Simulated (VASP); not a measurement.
A run of VASP 6.6.1 is set up as follows.

The input INCAR:

```
PREC = Accurate
ENCUT = 520
EDIFF = 1E-6
ISMEAR = -1
SIGMA = 0.1
LREAL = F
LASPH = T
NELM = 100
ALGO = Normal
ISIF = 2
LWAVE = F
LCHARG = F
GGA = PE
NBANDS = 24
```

The input KPOINTS:

```
regular mesh
0
Gamma
  4 4 3
```

Contents of POSCAR:

```
RbAlF3
1.0
    3.4528660000      0.0015740000     -0.0139120000
    0.0015740000      3.5842420000      0.0035820000
   -0.0239790000      0.0061730000      6.0653130000
Rb Al F
1 1 3
Direct
    0.4888873845      0.5243406099      0.4691163034
    0.9341917107      0.0095316531      0.0077483772
    0.4681699122      0.0168754357      0.0046096108
    0.9687886004      0.5139477682      1.0233192955
   -0.0301885542      0.0226659588      0.3173878788
```

Potentials or basis: VASP PAW PBE potentials, release 64 (Rb_sv, Al, F).

Launch:

```console
$ cat potpaw_PBE.64/Rb_sv/POTCAR potpaw_PBE.64/Al/POTCAR potpaw_PBE.64/F/POTCAR > POTCAR
$ mpirun -np 1 vasp_std > vasp.out
```

Question: Predict the pressure.

Answer: 15.9 GPa.

Question: What does it give for the largest force?

Answer: 3.712 eV/Å.

Question: Predict the band gap on the k mesh.

Answer: None (metal or under the smearing width).

Forces on the atoms (eV/Å):
```
Rb  -0.237 -0.050  0.553
Al   3.703  0.255 -0.034
F   -3.560  0.000  0.207
F    0.010 -0.102  0.135
F    0.084 -0.103 -0.862
```

Caveat: the k mesh is coarse (spacing up to 0.45 Å⁻¹), so the values aren't converged; so large a pressure means that the cell lies far from this level's equilibrium, or that cutoff or potentials fall short; an odd number of electrons without spin polarisation forces a metal; a magnetic or distorted state may lie lower.

Timing: the PBE single point behind this (5 atoms in its input) took 40 s of wall time on one MPI rank of Intel Xeon Platinum 8488C (Sapphire Rapids). The host was shared, so the time is rough.
